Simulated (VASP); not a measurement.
# Honeycomb SnS bilayer, AA': relaxation and electronic structure

How does honeycomb SnS bilayer, AA' behave as a surface?

Method: PBEsol with D3(BJ); plane waves and PAW (S, Sn), in VASP 6.6.1.

Report form: the programs' logs are mostly left out.

## 1. The structure

The cell holds 4 atoms: 2 S and 2 Sn. Cell: a = 3.750 Å, b = 3.750 Å, c = 23.920 Å, α = 90.0°, β = 90.0°, γ = 120.0°. Vacuum lies along c.

Coordinates:

```
S Sn
1.0
     3.75000    0.00000    0.00000
    -1.87500    3.24760    0.00000
     0.00000    0.00000   23.92000
S Sn
2 2
Direct
  0.66667 0.33333 0.37625
  0.33333 0.66667 0.56271
  0.33333 0.66667 0.43729
  0.66667 0.33333 0.62375
```

## 2. Surface relaxation

The sheet's cell relaxes in its plane with the atoms, while the vacuum is kept.

Input file INCAR:

```
SYSTEM = SnS
PREC = Normal
ENCUT = 400
EDIFF = 1E-05
NELM = 120
ISMEAR = -1
SIGMA = 0.05
LREAL = .FALSE.
ALGO = Fast
GGA = PS
IVDW = 12
NBANDS = 16
LORBIT = 11
LWAVE = .FALSE.
LCHARG = .FALSE.
KPAR = 2
IBRION = 2
NSW = 40
ISIF = 3
EDIFFG = -0.02
POTIM = 0.4
IDIPOL = 3
LDIPOL = .TRUE.
DIPOL = 0.5 0.5 0.5
LATTICE_CONSTRAINTS = .TRUE. .TRUE. .FALSE.
```

Input file POSCAR:

```
SnS
1.0
    3.7500000000      0.0000000000      0.0000000000
   -1.8750000000      3.2475952642      0.0000000000
    0.0000000000      0.0000000000     23.9200000000
S Sn
2 2
Direct
    0.6666666667      0.3333333333      0.3762541806
    0.3333333333      0.6666666667      0.5627090301
    0.3333333333      0.6666666667      0.4372909699
    0.6666666667      0.3333333333      0.6237458194
```

Input file KPOINTS:

```
Automatic mesh
0
Gamma
12 12 1
0 0 0
```

PAW data sets: S and Sn (PBE family, release 64).

Run with:

```sh
mpirun -np 2 vasp_std
```

The job ended after 6.5 min (2 MPI ranks of Intel Xeon Platinum 8488C (Sapphire Rapids), shared host; peak memory 0.49 GiB).

The steps of the relaxation (22 of 40):

| step | energy less that of the first step (eV) | largest force (eV/Å) | pressure (GPa) | volume (Å³) |
| --- | --- | --- | --- | --- |
| 1 | 0.0000 | 0.7779 | -0.14 | 291.31 |
| 3 | -0.0469 | 0.6223 | 0.67 | 281.29 |
| 5 | -0.1208 | 0.4339 | 0.50 | 271.24 |
| 7 | -0.1293 | 0.6154 | 0.43 | 267.12 |
| 8 | -0.1567 | 0.3531 | 0.30 | 268.05 |
| 10 | -0.1930 | 0.2483 | 0.21 | 271.10 |
| 12 | -0.1940 | 0.5041 | 0.36 | 274.61 |
| 14 | -0.2040 | 0.1256 | -0.11 | 276.06 |
| 16 | -0.2074 | 0.0766 | -0.03 | 273.93 |
| 18 | -0.2095 | 0.1471 | -0.03 | 271.84 |
| 20 | -0.2108 | 0.0406 | 0.12 | 270.40 |
| 21 | -0.2118 | 0.0618 | 0.10 | 271.08 |
| 23 | -0.2125 | 0.0961 | 0.03 | 272.19 |
| 25 | -0.2124 | 0.0832 | 0.08 | 271.88 |
| 27 | -0.2124 | 0.0960 | -0.09 | 273.12 |
| 29 | -0.2128 | 0.0384 | -0.01 | 272.47 |
| 31 | -0.2130 | 0.0446 | 0.00 | 271.87 |
| 33 | -0.2130 | 0.0482 | 0.02 | 271.81 |
| 34 | -0.2132 | 0.0445 | 0.02 | 271.35 |
| 36 | -0.2133 | 0.0474 | 0.02 | 271.15 |
| 38 | -0.2134 | 0.0331 | 0.01 | 271.51 |
| 40 | -0.2135 | 0.0429 | -0.03 | 271.92 |

| cell as run | before | after | change |
| --- | --- | --- | --- |
| a (Å) | 3.750 | 3.623 | -3.4 % |
| b (Å) | 3.750 | 3.623 | -3.4 % |

The atoms that moved most (Å, along periodic axes as changes of fractional coordinates times the final cell, across vacuum about the mean position):

| atom | dx | dy | dz | length |
| --- | --- | --- | --- | --- |
| Sn4 | 0.000 | 0.000 | 0.338 | 0.338 |
| S1 | 0.000 | 0.000 | -0.333 | 0.333 |
| Sn3 | 0.000 | 0.000 | -0.298 | 0.298 |
| S2 | 0.000 | 0.000 | 0.293 | 0.293 |

Final coordinates:

```xyz
4
Lattice="3.6231 0.0000 0.0000 -1.8115 3.1377 0.0000 0.0000 0.0000 23.9200" Properties=species:S:1:pos:R:3
S     1.8115    1.0459    8.6667
S     0.0000    2.0918   13.7532
Sn    0.0000    2.0918   10.1622
Sn    1.8115    1.0459   15.2579
```

The run used up its steps with a largest force of 0.04 eV/Å at its last finished step, so it is continued.

## 3. Going on with the relaxation

The relaxation goes on from where it stopped.

Changes to INCAR since step 2:

```diff
@@ -16,3 +16,3 @@
 KPAR = 2
-IBRION = 2
+IBRION = 1
 NSW = 40
@@ -20,3 +20,3 @@
 EDIFFG = -0.02
-POTIM = 0.4
+POTIM = 0.3
 IDIPOL = 3
```

Input file POSCAR:

```
SnS
1.0
    3.6230604330      0.0000000000      0.0000000000
   -1.8115302165      3.1376623744      0.0000000000
    0.0000000000      0.0000000000     23.9200000000
S Sn
2 2
Direct
    0.6666666667      0.3333333333      0.3623221806
    0.3333333333      0.6666666667      0.5749655090
    0.3333333333      0.6666666667      0.4248419629
    0.6666666667      0.3333333333      0.6378703474
```

KPOINTS is that of step 2.

Run with:

```sh
mpirun -np 2 vasp_std
```

Wall time 32 s (2 MPI ranks); peak memory 0.44 GiB; 61 s of CPU time.

The gap is read on the k-mesh alone, so it is an upper bound where the band edges lie off the mesh. The PAW data sets were made with PBE, which is usual practice but a small mismatch for other functionals. The data set Sn keeps the semicore shell frozen, which is cheaper and a little less accurate. The run keeps the 6 symmetry operations of its start, so it cannot find a distortion of lower symmetry.

Little changed from the start: no atom moved by 0.005 Å and no cell edge by 0.1 %.

This step gave:

| Property | Result |
| --- | --- |
| electronic cycles | 21 |
| electrons | 20 |
| free energy (TOTEN) | -19.17 eV |
| Fermi energy | -1.475 eV |
| labelled metallic, from the levels on this mesh | no |
| dipole moment | 0, 0, -0.1052 e·Å |
| gap on the k-mesh | 1.220 eV |
| least direct gap on the k-mesh | 1.674 eV |

The run ended after 2 ionic steps, 0.000 eV below its first step, once forces and stress met EDIFFG = -0.02.

Only the dipole across the slab is computed (IDIPOL = 3); zeros along the plane are no results.

VASP counts the dipole in electrons times Å, so a positive number points the physical dipole along −c.

## 4. Potential and states of the slab

A static run writes the electrostatic potential without exchange and correlation (LVHAR), which is flat in the vacuum and gives the level to count from. The dipole correction cancels the field that unlike faces would set up across the vacuum.

Input file INCAR:

```
SYSTEM = SnS
PREC = Normal
ENCUT = 340
EDIFF = 1E-06
NELM = 120
ISMEAR = -1
SIGMA = 0.05
LREAL = .FALSE.
ALGO = Fast
GGA = PS
IVDW = 12
NBANDS = 24
LORBIT = 11
LWAVE = .FALSE.
LCHARG = .TRUE.
IDIPOL = 3
LDIPOL = .TRUE.
DIPOL = 0.5 0.5 0.5
LVHAR = .TRUE.
LVACPOTAV = .TRUE.
LELF = .TRUE.
NEDOS = 1500
```

Input file POSCAR:

```
SnS
1.0
    3.6216703166      0.0000000000      0.0000000000
   -1.8108351583      3.1364584983      0.0000000000
    0.0000000000      0.0000000000     23.9200000000
S Sn
2 2
Direct
    0.6666666667      0.3333333333      0.3623155210
    0.3333333333      0.6666666667      0.5750120978
    0.3333333333      0.6666666667      0.4248299032
    0.6666666667      0.3333333333      0.6378424778
```

KPOINTS is that of step 3.

Run with:

```sh
mpirun -np 2 vasp_std
```

Run time: 37 s. Hardware: 2 MPI ranks; peak memory 0.35 GiB.

Numbers from this step:

```yaml
electronic_cycles: 24
dipole_moment: 0, 0, -0.1053 e·Å
vacuum_levels: 2.634, 4.311 eV
ionisation_potentials_of_the_upper_and_lower_face: 4.761, 6.438 eV
electron_affinities_of_the_upper_and_lower_face: 3.541, 5.218 eV
least_direct_gap_on_the_k_mesh: 1.673 eV
```

The density of states has structure finer than the step of the table below, so its rows give means over 0.5 eV, whole bins alone (the curve runs from -12.0 to 9.16 eV). Peaks (eV: height): total -1.30: 6.43, 7.43: 5.70, 7.79: 5.80, 8.88: 6.72; S s -11.69: 1.55, -6.71: 0.402, -5.84: 0.453; S p -3.10: 1.69, -2.38: 1.93, -1.59: 1.72, -1.30: 1.97; Sn s -6.71: 1.82, -6.28: 1.48, -5.84: 1.66, -1.30: 0.792; Sn p 4.33: 1.64, 4.76: 1.84, 5.05: 2.06, 5.77: 1.56.

Means over bins of 0.072 eV. Density of states against energy, zero at the valence-band top; means over each step; values in states/eV/cell:

| energy (eV) | total | S s | S p | Sn s | Sn p | Sn d |
| --- | --- | --- | --- | --- | --- | --- |
| -11.5 | 1.38 | 0.871 | 0.00883 | 0.0327 | 0.0801 | 0.0228 |
| -11.0 | 0.00680 | 0.00441 | 3.4e-5 | 4.1e-5 | 3.8e-4 | 1.1e-4 |
| -10.5 | 0 | 0 | 0 | 0 | 0 | 0 |
| -10.0 | 0 | 0 | 0 | 0 | 0 | 0 |
| -9.5 | 0 | 0 | 0 | 0 | 0 | 0 |
| -9.0 | 0 | 0 | 0 | 0 | 0 | 0 |
| -8.5 | 0 | 0 | 0 | 0 | 0 | 0 |
| -8.0 | 0 | 0 | 0 | 0 | 0 | 0 |
| -7.5 | 0.114 | 0.00194 | 0.0169 | 0.0584 | 0.00597 | 7.2e-4 |
| -7.0 | 2.50 | 0.135 | 0.321 | 1.29 | 0.0875 | 0.0150 |
| -6.5 | 2.58 | 0.190 | 0.305 | 1.33 | 0.0737 | 0.0163 |
| -6.0 | 2.58 | 0.260 | 0.275 | 1.31 | 0.0551 | 0.0189 |
| -5.5 | 0.240 | 0.0333 | 0.0206 | 0.119 | 0.00264 | 0.00180 |
| -5.0 | 6.0e-4 | 0 | 1.7e-4 | 0 | 1.6e-4 | 4.4e-6 |
| -4.5 | 0.248 | 0.00105 | 0.0726 | 0.00373 | 0.0610 | 0.00602 |
| -4.0 | 2.39 | 0.0418 | 0.700 | 0.0793 | 0.553 | 0.0403 |
| -3.5 | 1.83 | 0.0187 | 0.605 | 0.0293 | 0.385 | 0.0471 |
| -3.0 | 3.58 | 0.0587 | 1.16 | 0.0993 | 0.773 | 0.0817 |
| -2.5 | 3.19 | 0.0261 | 1.25 | 0.0364 | 0.569 | 0.105 |
| -2.0 | 2.04 | 0.00626 | 0.869 | 0.0277 | 0.326 | 0.0723 |
| -1.5 | 4.51 | 0.00602 | 1.52 | 0.416 | 0.842 | 0.0810 |
| -1.0 | 2.04 | 0.00376 | 0.751 | 0.167 | 0.351 | 0.0460 |
| -0.5 | 2.15 | 0.0151 | 0.627 | 0.345 | 0.435 | 0.0231 |
| 0.0 | 2.06 | 0.0133 | 0.679 | 0.222 | 0.408 | 0.0163 |
| 0.5 | 0.00674 | 3.1e-5 | 0.00230 | 6.5e-4 | 0.00130 | 3.9e-5 |
| 1.0 | 0.148 | 0.00183 | 0.0261 | 0.00453 | 0.0331 | 0.00987 |
| 1.5 | 1.84 | 0.0201 | 0.339 | 0.0747 | 0.415 | 0.117 |
| 2.0 | 1.78 | 0.0244 | 0.308 | 0.108 | 0.435 | 0.0997 |
| 2.5 | 2.29 | 0.0385 | 0.406 | 0.153 | 0.551 | 0.117 |
| 3.0 | 1.59 | 0.0335 | 0.224 | 0.124 | 0.434 | 0.0619 |
| 3.5 | 2.72 | 0.0533 | 0.320 | 0.148 | 0.806 | 0.126 |
| 4.0 | 2.76 | 0.0646 | 0.323 | 0.0641 | 0.874 | 0.118 |
| 4.5 | 4.06 | 0.0698 | 0.410 | 0.0686 | 1.53 | 0.148 |
| 5.0 | 4.03 | 0.0649 | 0.408 | 0.0507 | 1.66 | 0.111 |
| 5.5 | 3.29 | 0.0420 | 0.304 | 0.0301 | 1.23 | 0.0942 |
| 6.0 | 2.94 | 0.00808 | 0.159 | 0.0167 | 0.612 | 0.163 |
| 6.5 | 2.15 | 0.00607 | 0.0442 | 0.00266 | 0.110 | 0.143 |
| 7.0 | 3.13 | 0.0124 | 0.0903 | 0.00935 | 0.166 | 0.254 |
| 7.5 | 4.89 | 0.0321 | 0.193 | 0.0150 | 0.260 | 0.468 |
| 8.0 | 4.49 | 0.0266 | 0.171 | 0.0146 | 0.186 | 0.364 |
| 8.5 | 4.24 | 0.0239 | 0.160 | 0.0172 | 0.173 | 0.361 |

The planar average of the electrostatic potential oscillates, so the rows of the table below give means over windows of 1 Å about each position, cut where the curve ends. Its maxima inside the range that stand out by 2 % of the span (Å: eV): 2.9: 5.79, 9.4: -6.25, 12.2: 4.36, 14.5: -6.91. Its minima: 8.7: -10.2, 10.1: -9.20, 13.8: -10.9, 15.2: -9.91.

Zero at the Fermi level. Table of planar average of the electrostatic potential by height; means over each step:

| height (Å) | planar average of the electrostatic potential (eV) |
| --- | --- |
| 0 | 5.51 |
| 1 | 5.79 |
| 2 | 5.79 |
| 3 | 5.79 |
| 4 | 5.79 |
| 5 | 5.79 |
| 6 | 5.77 |
| 7 | 5.46 |
| 8 | -0.641 |
| 9 | -8.38 |
| 10 | -8.35 |
| 11 | -1.98 |
| 12 | 4.07 |
| 13 | -0.295 |
| 14 | -9.26 |
| 15 | -8.91 |
| 16 | -3.72 |
| 17 | 3.36 |
| 18 | 4.05 |
| 19 | 4.11 |
| 20 | 4.11 |
| 21 | 4.11 |
| 22 | 4.11 |
| 23 | 4.11 |

Density of states in the PAW spheres, an atom over height of the layer and energy from the Fermi level.

Ten even steps from '_' (0.00 states/eV) to '@' (1.63 states/eV), each cell a mean:
```
________
________
________
====..__
--==____
::..____
--..**##
==::----
::..::..
==::--..
----::..
------::
____--::
____==--
________
________
________
__..____
--%%____
..**__..
____--@@
____..++
```
Columns: height of the layer (Å) from 8.7 to 15.3 (not evenly spaced); rows upwards: energy from the Fermi level (eV) from -7.9 to 0.5.

Electrostatic potential energy in the ca plane at fractional y = 0.333, with atoms of S and Sn within 0.2 Å of it. With pseudopotentials it is smooth inside the atoms' cores, unlike the true potential.

Ten even steps from '0' (-36 eV) to '9' (4 eV), each cell a mean:
```
99999999999999999986678888999999998863336899
99999999999999999840016889999999998620013689
99999999999999999810003899999999998510002589
99999999999999999820004899999999998520002589
99999999999999999963147888999999998742124799
99999999999999999998888777899999988875567899
99999999999999999999987656799999988888888999
99999999999999999999987545799999887888889999
99999999999999999999888666899999988887778999
```
Columns run along c (16.0 Å, from fractional 0.06 to 0.73 of the cell; values clipped at the 3rd and 97th percentile), rows up along a (3.6 Å). Atoms in or near the plane, at fractional coordinates: S at (0.36, 0.67), Sn at (0.64, 0.67).

ELF in the ca plane at fractional y = 0.333, with atoms of S and Sn within 0.2 Å of it. It is the smooth field of the valence electrons, not physical close to the nuclei.

Ten even steps from '0' (0.00) to '9' (0.98), each cell a mean:
```
00000000000000135788887543431001234556789998
00000000000000257898778631110000012357899999
00000000000000457997457631000000001367899999
00000000000000367998567631000000001367899999
00000000000001336888887632221000123457899999
00000000000000112467776555653002456655677765
00000000000000000112233468884103677754333221
00000000000000000001123478985103677764221110
00000000000000001235555557774002567654455543
```
Columns run along c (16.0 Å, from fractional 0.06 to 0.73 of the cell), rows up along a (3.6 Å). Atoms in or near the plane, at fractional coordinates: S at (0.36, 0.67), Sn at (0.64, 0.67).

Valence density in the ca plane at fractional y = 0.333, with atoms of S and Sn within 0.2 Å of it. It is the smooth field of the valence electrons, not physical close to the nuclei.

Ten steps, logarithmic in the rise over the least value, from '0' (-0.1 e/Å³) to '9' (1.0 e/Å³), each cell a mean:
```
44444444444444445678988766554444566777777654
44444444444444445799999765544444556666567765
44444444444444446899799765544444455664057765
44444444444444446899999765544444456665467765
44444444444444445789998765554444556776677654
44444444444444444567887766654445667777666554
44444444444444444455666666655445677776655544
44444444444444444455566666655455678776655444
44444444444444444556777666655445677776665544
```
Columns run along c (16.0 Å, from fractional 0.06 to 0.73 of the cell), rows up along a (3.6 Å). Atoms in or near the plane, at fractional coordinates: S at (0.36, 0.67), Sn at (0.64, 0.67).

The map of layer states is cut here 0.5 eV above the Fermi level, so it leaves out the states above that.

The vacuum level lies 4.76 eV above the highest filled level at the upper face; the two faces differ by 1.68 eV, the step that the slab's dipole of -0.105 e·Å makes.

VASP counts the dipole in electrons times Å, so a positive number points the physical dipole along −c.

The program found no field-free point at its default tolerance, but its printed level agrees with the flat part of the planar average.

## 5. The slab in a field, field -0.1

A field across the slab, with the atoms held, gives the electronic response: the dipole changes linearly with the field, and the energy has a linear term from the slab's own dipole and a quadratic one from its polarisability.

Input file INCAR:

```
SYSTEM = SnS
PREC = Normal
ENCUT = 340
EDIFF = 1E-06
NELM = 120
ISMEAR = -1
SIGMA = 0.05
LREAL = .FALSE.
ALGO = Fast
GGA = PS
IVDW = 12
NBANDS = 16
LORBIT = 11
LWAVE = .FALSE.
LCHARG = .FALSE.
KPAR = 2
IDIPOL = 3
LDIPOL = .TRUE.
DIPOL = 0.5 0.5 0.5
EFIELD = -0.1
LVHAR = .TRUE.
```

POSCAR is that of step 4.

KPOINTS is that of step 4.

Run with:

```sh
mpirun -np 2 vasp_std
```

Elapsed: 22 s, on 2 MPI ranks; peak memory 0.38 GiB.

Numbers from this step:

| Item | Value |
| --- | --- |
| electronic cycles | 22 |
| free energy (TOTEN) | -19.18 eV |
| Fermi energy | -1.452 eV |
| dipole moment | 0, 0, -0.1578 e·Å |
| gap on the k-mesh | 1.280 eV |
| least direct gap on the k-mesh | 1.742 eV |

Zero at the Fermi level. The planar average of the electrostatic potential by height:

| height (Å) | planar average of the electrostatic potential (eV) |
| --- | --- |
| 0.0 | 4.92 |
| 0.5 | 5.03 |
| 1.0 | 5.08 |
| 1.5 | 5.13 |
| 2.0 | 5.18 |
| 2.5 | 5.23 |
| 3.0 | 5.28 |
| 3.5 | 5.33 |
| 4.0 | 5.38 |
| 4.5 | 5.43 |
| 5.0 | 5.48 |
| 5.5 | 5.52 |
| 6.0 | 5.56 |
| 6.5 | 5.58 |
| 7.0 | 5.45 |
| 7.5 | 4.65 |
| 8.0 | 0.477 |
| 8.5 | -9.01 |
| 9.0 | -8.77 |
| 9.5 | -6.56 |
| 10.0 | -9.10 |
| 10.5 | -7.73 |
| 11.0 | -1.93 |
| 11.5 | 3.20 |
| 12.0 | 4.27 |
| 12.5 | 4.06 |
| 13.0 | 1.14 |
| 13.5 | -8.47 |
| 14.0 | -10.1 |
| 14.5 | -6.89 |
| 15.0 | -9.44 |
| 15.5 | -9.03 |
| 16.0 | -3.84 |
| 16.5 | 2.08 |
| 17.0 | 3.58 |
| 17.5 | 4.06 |
| 18.0 | 4.22 |
| 18.5 | 4.30 |
| 19.0 | 4.36 |
| 19.5 | 4.41 |
| 20.0 | 4.46 |
| 20.5 | 4.51 |
| 21.0 | 4.56 |
| 21.5 | 4.61 |
| 22.0 | 4.66 |
| 22.5 | 4.71 |
| 23.0 | 4.76 |
| 23.5 | 4.81 |

Energy at zero smearing: -19.18473 eV.

## 6. The slab in a field, field 0.1

Changes to INCAR since step 5:

```diff
@@ -19,3 +19,3 @@
 DIPOL = 0.5 0.5 0.5
-EFIELD = -0.1
+EFIELD = 0.1
 LVHAR = .TRUE.
```

POSCAR is that of step 5.

KPOINTS is that of step 5.

Run with:

```sh
mpirun -np 2 vasp_std
```

Elapsed: 24 s, on 2 MPI ranks; peak memory 0.39 GiB; 47 s of CPU time.

This step gave:

- free energy (TOTEN): -19.16 eV
- Fermi energy: -1.499 eV
- dipole moment: 0, 0, -0.05256 e·Å
- gap on the k-mesh: 1.158 eV
- least direct gap on the k-mesh: 1.605 eV

The planar average of the electrostatic potential oscillates, so the rows of the table below give means over windows of 1 Å about each position, cut where the curve ends. Its maxima inside the range that stand out by 2 % of the span (Å: eV): 0.4: 6.55, 9.4: -6.20, 12.2: 4.36, 14.5: -6.94, 18.1: 3.91. Its minima: 8.7: -10.2, 10.1: -9.15, 13.8: -11.0, 15.2: -9.94, 23.5: 3.41.

Zero at the Fermi level. Planar average of the electrostatic potential against height; means over each step:

| height (Å) | planar average of the electrostatic potential (eV) |
| --- | --- |
| 0 | 6.05 |
| 1 | 6.50 |
| 2 | 6.40 |
| 3 | 6.30 |
| 4 | 6.20 |
| 5 | 6.10 |
| 6 | 5.98 |
| 7 | 5.58 |
| 8 | -0.581 |
| 9 | -8.34 |
| 10 | -8.31 |
| 11 | -1.94 |
| 12 | 4.08 |
| 13 | -0.316 |
| 14 | -9.29 |
| 15 | -8.94 |
| 16 | -3.75 |
| 17 | 3.28 |
| 18 | 3.90 |
| 19 | 3.86 |
| 20 | 3.76 |
| 21 | 3.66 |
| 22 | 3.56 |
| 23 | 3.46 |

Energy at zero smearing: -19.16369 eV.

## 7. Putting the energies together

This step: slab, PBEsol + D3(BJ); plane waves and PAW (VASP 6.6.1).

No new run; the numbers come from the runs before.

Numbers from this step:

```
polarisability per area of the slab or monolayer : 0.6668 Å
ionisation potential at the upper face           : 4.761 eV
```

VASP counts both for electrons: a positive EFIELD is a field along -c, and a positive dipole, in electrons times A, points along -c. Field, by row:

| EFIELD (eV/Å) | dipole along z (e Å) | energy change (eV) |
| --- | --- | --- |
| -0.1 | -0.1578 | -0.01315 |
| 0 | -0.1053 | 0 |
| 0.1 | -0.05256 | 0.007888 |

The polarisability is the slope of the dipole against the field, as a volume for each unit of area.

## 8. Outcome

```yaml
ionisation_potential_of_the_slab: 4.76 eV
polarisability_per_area_of_the_slab_or_monolayer: 0.667 Å
```

In words: The ionisation potential is 4.76 eV at the upper face and 6.44 eV at the lower. The atom that ends on top (Sn) moved outwards by 0.34 Å, counted from the mean of all atoms. Semilocal band edges put the ionisation potential too low and the gap too small. The slab has a gap, so the level below the vacuum is counted from the highest filled level.

[Lines on the potential files, build, host, timing and source positions are cut from VASP's logs without a mark.]

[Logs are printed without paths, hosts, clocks, repeated set-up lines and the standing remarks that a program may print on its own settings, such as how far it seeks lower states.]

[Hosts, paths, dates, database ids (printed as entryN), source tags and the programs' standing remarks are cut or masked in the printed files.]

[In band tables of VASP the shares of atoms and orbitals are scaled to a sum of 1 inside the atoms' spheres.]

[Runs that stopped without an error message from VASP are left out.]
